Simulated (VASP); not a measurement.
VASP runs on Ru (hcp) share one base input (PBE GGA, plane waves, VASP's PBE PAW potentials (set 64)) and change the settings named in each case.

**KPOINTS**
```
K-points
0
Gamma
14 14 8
0 0 0
```

**POSCAR**
```
Ru
4.2814260
  0.3078137985  -0.5413138053   0.0000000000
  0.3078137985   0.5413138053   0.0000000000
  0.0000000000   0.0000000000   1.0000000000
Ru
2
Cartesian
  0.3078137985   0.1804382960   0.2500000000
  0.3261459571  -0.1804382960   0.7500000000
```

**INCAR**
```
SYSTEM = Ru
PREC = Accurate
ENCUT = 400
EDIFF = 1E-6
NELM = 100
ALGO = Normal
LREAL = .FALSE.
LASPH = .TRUE.
ISMEAR = 1
SIGMA = 0.1
GGA = PE
LMAXMIX = 4
LWAVE = .FALSE.
LCHARG = .FALSE.
ISIF = 2
```

POTCAR, in this order: Ru_pv (PBE.64 set). Program: vasp_std.

```tsv
change	E(σ→0) (eV/atom)	pressure (GPa)	largest force (eV/Å)	−TS (eV)	electronic steps
base run	-9.1738	17.47	0.553	-0.0003	12
NBANDS = 15	-9.0808	18.97	0.345	0.0002	13
NBANDS = 16	-9.1738	17.48	0.553	-0.0003	12
NBANDS = 22	-9.1738	17.47	0.553	-0.0003	11
NBANDS = 36	-9.1738	17.46	0.553	-0.0003	11
```

Left out are runs that ran out of time, are held back, or changed the cell or the kind of run, fixed moments of cells without a moment, rows past the twelfth, gaps on odd meshes, pressures of charged cells and columns that move by less than the noise.

The compound is Ru in the hcp structure. The cell was not relaxed at this level, it is distorted from the ideal structure.
